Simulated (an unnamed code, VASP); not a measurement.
## Cross-check of LiPbF3 between VASP and the unnamed code

One calculation is typed for both programs; each brings its own data sets. How far apart do they land? The cell is generated by rule, not measured, and may not be a known phase. The cell is taken from a series of runs on this material, whose earlier steps may have relaxed, scaled, displaced or heated it; both programs get it as it stands.

Main program and level: unnamed code; plane waves, with VASP 6.6.1 beside it; PBE with D3(BJ).

The structure was built from a prototype and need not be the compound's stable phase.

## (1) Starting point

Symmetry: Pm-3m, No. 221, cubic system. Conventional cell: a = 4.871 Å, b = 4.871 Å, c = 4.871 Å, α = 90.00°, β = 90.00°, γ = 90.00°. Nearest to Li lie 12 F at 3.44 Å. Pb has 6 F at 2.44 Å nearest. Nearest to F lie 2 Pb at 2.44 Å. Farther neighbours and most contacts between anions are not listed.

Structure file:

```xyz
5
Lattice="4.8707 0.0000 0.0000 0.0000 4.8707 0.0000 0.0000 0.0000 4.8707" Properties=species:S:1:pos:R:3 pbc="T T T"
Li    0.0000    0.0000    0.0000
Pb    2.4353    2.4353    2.4353
F     0.0000    2.4353    2.4353
F     2.4353    0.0000    2.4353
F     2.4353    2.4353    0.0000
```

## (2) VASP: zone-centre phonons, PBE with D3(BJ)

Second derivatives magnify differences that forces hide, and they need a tight electronic threshold.

Lines of VASP's logs that name or quote its potential files are left out.

INCAR reads:

```
SYSTEM = LiPbF3
PREC = Accurate
ENCUT = 750
EDIFF = 1E-08
NELM = 120
ISMEAR = 0
SIGMA = 0.01
LREAL = .FALSE.
ALGO = Normal
GGA = PE
IVDW = 12
NBANDS = 25
LORBIT = 11
LWAVE = .FALSE.
LCHARG = .FALSE.
ISIF = 2
IBRION = 6
NFREE = 2
POTIM = 0.015
NSW = 1
LASPH = .TRUE.
GGA_COMPAT = .FALSE.
EFERMI = MIDGAP
KPAR = 2
```

POSCAR reads:

```
LiPbF3
1.0
    4.8706666162      0.0000000000      0.0000000000
    0.0000000000      4.8706666162      0.0000000000
    0.0000000000      0.0000000000      4.8706666162
Li Pb F
1 1 3
Direct
    0.0000000000      0.0000000000      0.0000000000
    0.5000000000      0.5000000000      0.5000000000
    0.0000000000      0.5000000000      0.5000000000
    0.5000000000      0.0000000000      0.5000000000
    0.5000000000      0.5000000000      0.0000000000
```

KPOINTS reads:

```
Automatic mesh
0
Gamma
6 6 6
0 0 0
```

Potentials, in the order of the species: Li_sv, Pb_d and F (PBE family, release 64).

Command:

```
> mpirun -np 2 vasp_std
```

Numbers of over 12 decimals in the logs are rounded to 6 here.

What it wrote:

```text
[banner, memory and clock lines left out]
running    2 mpi-ranks, on    1 nodes
 distrk:  each k-point on    1 cores,    2 groups
 distr:  one band on    1 cores,    1 groups

 POSCAR found type information on POSCAR LiPbF
 POSCAR found :  3 types and       5 ions
 LDA part: xc-table for (Slater+PW92), standard interpolation
 POSCAR, INCAR and KPOINTS ok, starting setup
 FFT: planning ... GRIDC
 FFT: planning ... GRID_SOFT
 FFT: planning ... GRID
 WAVECAR not read
 entering main loop
       N       E                     dE             d eps       ncg     rms          rms(c)
DAV:   1     0.460310188047E+03    0.46031E+03   -0.21967E+04  1000   0.198E+03
DAV:   2     0.315603898596E+02   -0.42875E+03   -0.40871E+03  1162   0.453E+02
DAV:   3    -0.220903029722E+02   -0.53651E+02   -0.53230E+02  1136   0.169E+02
DAV:   4    -0.248771459519E+02   -0.27868E+01   -0.27754E+01  1654   0.399E+01
DAV:   5    -0.249371564985E+02   -0.60011E-01   -0.59963E-01  1296   0.465E+00    0.104E+01
DAV:   6    -0.215493079291E+02    0.33878E+01   -0.13962E+01  1271   0.275E+01    0.397E+00
DAV:   7    -0.214693889244E+02    0.79919E-01   -0.74416E-01  1292   0.536E+00    0.213E+00
DAV:   8    -0.214154699519E+02    0.53919E-01   -0.18292E-01  1076   0.468E+00    0.566E-01
DAV:   9    -0.214156809013E+02   -0.21095E-03   -0.24973E-02  1732   0.110E+00    0.238E-01
DAV:  10    -0.214185721531E+02   -0.28913E-02   -0.45709E-03  1162   0.592E-01    0.595E-02
DAV:  11    -0.214186749367E+02   -0.10278E-03   -0.48707E-04  1336   0.175E-01    0.277E-02
DAV:  12    -0.214187325014E+02   -0.57565E-04   -0.11693E-04  1408   0.106E-01    0.875E-03
DAV:  13    -0.214187310850E+02    0.14165E-05   -0.65848E-06  1514   0.298E-02    0.377E-03
DAV:  14    -0.214187312759E+02   -0.19094E-06   -0.17852E-06  1281   0.172E-02    0.651E-04
DAV:  15    -0.214187314197E+02   -0.14378E-06   -0.19245E-07  1560   0.427E-03    0.443E-04
DAV:  16    -0.214187314509E+02   -0.31222E-07   -0.22283E-08   954   0.180E-03    0.100E-04
DAV:  17    -0.214187314461E+02    0.47817E-08   -0.47312E-09   899   0.621E-04
   1 F= -.22196115E+02 E0= -.22196115E+02  d E =0.000000E+00
[... from here on, the cycles between the ionic steps are left out ...]
   2 F= -.22196048E+02 E0= -.22196048E+02  d E =0.000000E+00
   3 F= -.22196048E+02 E0= -.22196048E+02  d E =0.000000E+00
   4 F= -.22195582E+02 E0= -.22195582E+02  d E =0.000000E+00
   5 F= -.22195582E+02 E0= -.22195582E+02  d E =0.000000E+00
   6 F= -.22195911E+02 E0= -.22195911E+02  d E =0.000000E+00
   7 F= -.22195911E+02 E0= -.22195911E+02  d E =0.000000E+00
   8 F= -.22196127E+02 E0= -.22196127E+02  d E =0.000000E+00
 Finite differences progress:
  Degree of freedom:   4/  4
  Displacement:        1/  2
  Total:               7/  8
 bond charge predicted
       N       E                     dE             d eps       ncg     rms          rms(c)
DAV:   1    -0.214127572189E+02    0.60151E-02   -0.46437E+00  3200   0.134E+01    0.164E-01
DAV:   2    -0.214190097413E+02   -0.62525E-02   -0.65791E-02  3242   0.160E+00    0.796E-02
DAV:   3    -0.214188986287E+02    0.11111E-03   -0.12049E-03  4448   0.243E-01    0.509E-02
DAV:   4    -0.214187612918E+02    0.13734E-03   -0.42590E-04  3659   0.156E-01    0.119E-02
DAV:   5    -0.214187714399E+02   -0.10148E-04   -0.78563E-05  3756   0.496E-02    0.106E-02
DAV:   6    -0.214187720239E+02   -0.58397E-06   -0.28912E-06  4145   0.126E-02    0.495E-03
DAV:   7    -0.214187722001E+02   -0.17625E-06   -0.21963E-06  3598   0.123E-02    0.153E-03
DAV:   8    -0.214187722679E+02   -0.67810E-07   -0.51400E-07  4041   0.411E-03    0.123E-03
DAV:   9    -0.214187723255E+02   -0.57520E-07   -0.56860E-08  3896   0.181E-03    0.278E-04
DAV:  10    -0.214187723268E+02   -0.13647E-08   -0.13804E-08  3177   0.106E-03
   9 F= -.22196127E+02 E0= -.22196127E+02  d E =0.000000E+00
 Finite differences progress:
  Degree of freedom:   4/  4
  Displacement:        2/  2
  Total:               8/  8
```

Hardware: 2 MPI ranks of Intel Xeon Platinum 8559C (Emerald Rapids), shared host.

From OUTCAR (step 2):

```text
ion  position               nearest neighbor table
   1  0.000  0.000  0.000-
   2  0.500  0.500  0.500-   3 2.44   4 2.44   5 2.44   5 2.44   4 2.44   3 2.44
   3  0.000  0.500  0.500-   2 2.44   2 2.44
   4  0.500  0.000  0.500-   2 2.44   2 2.44
   5  0.500  0.500  0.000-   2 2.44   2 2.44

  LATTYP: Found a simple cubic cell.
 ALAT       =     4.8706666162

 Subroutine GETGRP returns: Found 48 space group operations
 (whereof 48 operations were pure point group operations)

The static configuration has the point symmetry O_h .

 Found     20 irreducible k-points:

   k-points           NKPTS =     20   k-points in BZ     NKDIM =     20   number of bands    NBANDS=     25

   dimension x,y,z NGX =    48 NGY =   48 NGZ =   48
   dimension x,y,z NGXF=    96 NGYF=   96 NGZF=   96

   ENCUT  =  750.0 eV  55.12 Ry    7.42 a.u.  10.88 10.88 10.88*2*pi/ulx,y,z

   NELECT =      38.0000    total number of electrons

 k-points in reciprocal lattice and weights: Automatic mesh
   0.00000000  0.00000000  0.00000000       0.005
   0.16666667  0.00000000  0.00000000       0.028
   0.33333333  0.00000000  0.00000000       0.028
   0.50000000  0.00000000  0.00000000       0.014
   0.16666667  0.16666667  0.00000000       0.056
   0.33333333  0.16666667  0.00000000       0.111
   0.50000000  0.16666667  0.00000000       0.056
   0.33333333  0.33333333  0.00000000       0.056
   0.50000000  0.33333333  0.00000000       0.056
[...]
0.50000000  0.50000000  0.33333333       0.028
   0.50000000  0.50000000  0.50000000       0.005

 Edisp (eV)   -0.77735

 average (electrostatic) potential at core
       1 -67.5024       2 -95.6801       3 -77.9049       4 -77.9049       5 -77.9050

 E-fermi :   1.7739

 k-point     1 :       0.0000    0.0000    0.0000
  band No.  band energies     occupation
    ...
     15      -2.6965      2.00000
     16      -2.6965      2.00000
     17      -2.6436      2.00000
     18      -2.6435      2.00000
     19      -2.6435      2.00000
     20       2.8458      0.00000
     21       6.1714      0.00000
     22       6.1714      0.00000
     23       6.1716      0.00000
     24       8.5843      0.00000
    ...

 k-point     2 :       0.1667    0.0000    0.0000
  band No.  band energies     occupation
    ...
     15      -2.6992      2.00000
     16      -2.6576      2.00000
     17      -2.6509      2.00000
     18      -2.6506      2.00000
     19      -2.5485      2.00000
     20       2.9641      0.00000
     21       5.6137      0.00000
     22       6.2292      0.00000
     23       6.2293      0.00000
     24       8.0605      0.00000
    ...

 k-point     3 :       0.3333    0.0000    0.0000
  band No.  band energies     occupation
    ...
     15      -2.7120      2.00000
     16      -2.6835      2.00000
     17      -2.6602      2.00000
     18      -2.6602      2.00000
     19      -1.7642      2.00000
     20       3.1141      0.00000
     21       4.9325      0.00000
     22       6.4220      0.00000
     23       6.4221      0.00000
     24       7.1369      0.00000
    ...

 Edisp (eV)   -0.77735

  Total      -0.11896    -0.11762    -0.11811     0.00000     0.00000     0.00000
[...]
POSITION                                       TOTAL-FORCE (eV/Angst)
 -----------------------------------------------------------------------------------
      0.00000      0.00000      0.00000         0.000000      0.006379      0.000000
      2.43533      2.43533      2.43533         0.000000     -0.009309      0.000000
      0.00000      2.42033      2.43533         0.000000     -0.001498      0.000000
      2.43533      0.00000      2.43533         0.000000      0.002720      0.000000
      2.43533      2.43533      0.00000         0.000000      0.001708      0.000000
 -----------------------------------------------------------------------------------
    total drift:                                0.000001      0.000201      0.000001

  FREE ENERGIE OF THE ION-ELECTRON SYSTEM (eV)
  ---------------------------------------------------
  free  energy   TOTEN  =       -22.1961266083 eV

  energy  without entropy=      -22.1961266083  energy(sigma->0) =      -22.19612661

 Eigenvectors and eigenvalues of the dynamical matrix
 ----------------------------------------------------

   1 f  =    5.668413 THz    35.615687 2PiTHz  189.077893 cm-1    23.442660 meV
             X         Y         Z           dx          dy          dz
      0.000000  0.000000  0.000000    -0.674602    0.221660   -0.000000
      2.435333  2.435333  2.435333     0.398638   -0.130984   -0.000000
      0.000000  2.435333  2.435333    -0.403717    0.082331   -0.000000
      2.435333  0.000000  2.435333    -0.250567    0.132653    0.000000
      2.435333  2.435333  0.000000    -0.250567    0.082331   -0.000000

   2 f  =    5.668413 THz    35.615687 2PiTHz  189.077893 cm-1    23.442660 meV
             X         Y         Z           dx          dy          dz
      0.000000  0.000000  0.000000     0.000000    0.000000    0.710085
      2.435333  2.435333  2.435333    -0.000000   -0.000000   -0.419606
      0.000000  2.435333  2.435333     0.000000    0.000000    0.263747
      2.435333  0.000000  2.435333     0.000000    0.000000    0.263747
      2.435333  2.435333  0.000000     0.000000    0.000000    0.424952

   3 f  =    5.668413 THz    35.615687 2PiTHz  189.077893 cm-1    23.442660 meV
             X         Y         Z           dx          dy          dz
      0.000000  0.000000  0.000000     0.221660    0.674602   -0.000000
      2.435333  2.435333  2.435333    -0.130984   -0.398638    0.000000
      0.000000  2.435333  2.435333     0.132653    0.250567    0.000000
      2.435333  0.000000  2.435333     0.082331    0.403717   -0.000000
      2.435333  2.435333  0.000000     0.082331    0.250567    0.000000

   4 f  =    4.958804 THz    31.157086 2PiTHz  165.407906 cm-1    20.507957 meV
             X         Y         Z           dx          dy          dz
      0.000000  0.000000  0.000000    -0.300564   -0.401120    0.000000
      2.435333  2.435333  2.435333    -0.064097   -0.085541    0.000000
      0.000000  2.435333  2.435333     0.508732   -0.075029   -0.000000
      2.435333  0.000000  2.435333    -0.056220    0.678932   -0.000000
      2.435333  2.435333  0.000000    -0.056220   -0.075029    0.000000

   5 f  =    4.958804 THz    31.157086 2PiTHz  165.407906 cm-1    20.507957 meV
             X         Y         Z           dx          dy          dz
      0.000000  0.000000  0.000000     0.000000    0.000000    0.501235
      2.435333  2.435333  2.435333    -0.000000   -0.000000    0.106891
      0.000000  2.435333  2.435333     0.000000    0.000000    0.093756
      2.435333  0.000000  2.435333     0.000000    0.000000    0.093756
      2.435333  2.435333  0.000000     0.000000    0.000000   -0.848385

   6 f  =    4.958804 THz    31.157086 2PiTHz  165.407906 cm-1    20.507957 meV
             X         Y         Z           dx          dy          dz
      0.000000  0.000000  0.000000    -0.401120    0.300564   -0.000000
      2.435333  2.435333  2.435333    -0.085541    0.064097   -0.000000
      0.000000  2.435333  2.435333     0.678932    0.056220    0.000000
      2.435333  0.000000  2.435333    -0.075029   -0.508732   -0.000000
      2.435333  2.435333  0.000000    -0.075029    0.056220   -0.000000

   7 f  =    0.012012 THz     0.075473 2PiTHz    0.400676 cm-1     0.049677 meV
             X         Y         Z           dx          dy          dz
      0.000000  0.000000  0.000000     0.108592    0.116453    0.000316
      2.435333  2.435333  2.435333     0.595258    0.638347    0.001733
      0.000000  2.435333  2.435333     0.179535    0.195919    0.000532
      2.435333  0.000000  2.435333     0.182694    0.192531    0.000532
      2.435333  2.435333  0.000000     0.182694    0.195919    0.000523

   8 f  =    0.012012 THz     0.075473 2PiTHz    0.400676 cm-1     0.049677 meV
             X         Y         Z           dx          dy          dz
      0.000000  0.000000  0.000000     0.079326   -0.074287    0.116372
      2.435333  2.435333  2.435333     0.434832   -0.407212    0.637904
      0.000000  2.435333  2.435333     0.131149   -0.124980    0.195783
      2.435333  0.000000  2.435333     0.133457   -0.122819    0.195783
      2.435333  2.435333  0.000000     0.133457   -0.124980    0.192398

   9 f  =    0.012012 THz     0.075473 2PiTHz    0.400676 cm-1     0.049677 meV
             X         Y         Z           dx          dy          dz
      0.000000  0.000000  0.000000     0.085257   -0.079207   -0.108679
      2.435333  2.435333  2.435333     0.467344   -0.434181   -0.595733
      0.000000  2.435333  2.435333     0.140955   -0.133257   -0.182840
      2.435333  0.000000  2.435333     0.143435   -0.130953   -0.182840
      2.435333  2.435333  0.000000     0.143435   -0.133257   -0.179679

  10 f/i=    1.667618 THz    10.477950 2PiTHz   55.625735 cm-1     6.896709 meV
             X         Y         Z           dx          dy          dz
      0.000000  0.000000  0.000000     0.000000   -0.000000   -0.000000
      2.435333  2.435333  2.435333     0.000000   -0.000000    0.000000
      0.000000  2.435333  2.435333     0.000000    0.503074   -0.318469
      2.435333  0.000000  2.435333     0.381437   -0.000000    0.318469
      2.435333  2.435333  0.000000    -0.381437   -0.503074    0.000000

  11 f/i=    1.667618 THz    10.477950 2PiTHz   55.625735 cm-1     6.896709 meV
             X         Y         Z           dx          dy          dz
      0.000000  0.000000  0.000000    -0.000000   -0.000000   -0.000000
      2.435333  2.435333  2.435333    -0.000000    0.000000   -0.000000
      0.000000  2.435333  2.435333    -0.000000    0.288141   -0.255255
      2.435333  0.000000  2.435333    -0.593144    0.000000    0.255255
      2.435333  2.435333  0.000000     0.593144   -0.288141   -0.000000

  12 f/i=    1.667618 THz    10.477950 2PiTHz   55.625735 cm-1     6.896709 meV
             X         Y         Z           dx          dy          dz
      0.000000  0.000000  0.000000     0.000000    0.000000   -0.000000
      2.435333  2.435333  2.435333    -0.000000    0.000000    0.000000
      0.000000  2.435333  2.435333    -0.000000    0.404835    0.577427
      2.435333  0.000000  2.435333    -0.051828    0.000000   -0.577427
      2.435333  2.435333  0.000000     0.051828   -0.404835   -0.000000

  13 f/i=    2.602240 THz    16.350354 2PiTHz   86.801373 cm-1    10.761994 meV
             X         Y         Z           dx          dy          dz
      0.000000  0.000000  0.000000     0.019622   -0.003246    0.467753
      2.435333  2.435333  2.435333     0.009436   -0.001561    0.224927
      0.000000  2.435333  2.435333     0.007302    0.004102   -0.590977
      2.435333  0.000000  2.435333    -0.024791   -0.001208   -0.590977
      2.435333  2.435333  0.000000    -0.024791    0.004102    0.174074

  14 f/i=    2.602240 THz    16.350354 2PiTHz   86.801373 cm-1    10.761994 meV
             X         Y         Z           dx          dy          dz
      0.000000  0.000000  0.000000    -0.461519    0.076112    0.019889
      2.435333  2.435333  2.435333    -0.221929    0.036600    0.009564
      0.000000  2.435333  2.435333    -0.171754   -0.096162   -0.025128
      2.435333  0.000000  2.435333     0.583101    0.028325   -0.025128
      2.435333  2.435333  0.000000     0.583101   -0.096162    0.007402

  15 f/i=    2.602240 THz    16.350354 2PiTHz   86.801373 cm-1    10.761994 meV
             X         Y         Z           dx          dy          dz
      0.000000  0.000000  0.000000    -0.076181   -0.461936   -0.000010
      2.435333  2.435333  2.435333    -0.036633   -0.222130   -0.000005
      0.000000  2.435333  2.435333    -0.028351    0.583628    0.000013
      2.435333  0.000000  2.435333     0.096250   -0.171909    0.000013
      2.435333  2.435333  0.000000     0.096250    0.583628   -0.000004

 ELASTIC MODULI CONTR FROM IONIC RELAXATION (kBar)
 Direction    XX          YY          ZZ          XY          YZ          ZX
 --------------------------------------------------------------------------------
 XX           0.0000      0.0000      0.0000      0.0000      0.0000      0.0000
 YY           0.0000      0.0000      0.0000      0.0000      0.0000      0.0000
 ZZ           0.0000      0.0000      0.0000      0.0000      0.0000      0.0000
 XY           0.0000      0.0000      0.0000      0.0000      0.0000      0.0000
 YZ           0.0000      0.0000      0.0000      0.0000      0.0000      0.0000
 ZX           0.0000      0.0000      0.0000      0.0000      0.0000      0.0000
 --------------------------------------------------------------------------------

 total charge
# of ion       s       p       d       tot
------------------------------------------
    1        1.983   0.003   0.000   1.986
    2        1.525   0.347   9.879  11.750
    3        1.737   4.313   0.000   6.050
    4        1.737   4.313   0.000   6.050
    5        1.737   4.313   0.000   6.050
--------------------------------------------------
tot          8.717  13.289   9.879  31.885

[... 3 further parts left out ...]
```

CONTCAR:

```
LiPbF3
   1.00000000000000
     4.8706666162000003    0.0000000000000000    0.0000000000000000
     0.0000000000000000    4.8706666162000003    0.0000000000000000
     0.0000000000000000    0.0000000000000000    4.8706666162000003
  Li              Pb              F
     1     1     3
Direct
     0.0000000000000000    0.0000000000000000    0.0000000000000000
     0.5000000000000000    0.5000000000000000    0.5000000000000000
     0.0000000000000000    0.4969203394151204    0.5000000000000000
     0.5000000000000000    0.0000000000000000    0.5000000000000000
     0.5000000000000000    0.5000000000000000    0.0000000000000000
```

Levels, forces or a CONTCAR printed for this step are those of its last displaced cell, not of the structure at rest.

(Part 1 of 2 ends here.)

[Lines on the potential files, build, host, timing and source positions are cut from VASP's logs without a mark.]

[Logs are printed without paths, hosts, clocks, repeated set-up lines and the standing remarks that a program may print on its own settings, such as how far it seeks lower states.]

[Hosts, paths, dates, database ids (printed as entryN), source tags and the programs' standing remarks are cut or masked in the printed files.]

[VASP runs that did not converge can be left out without a line of their own.]
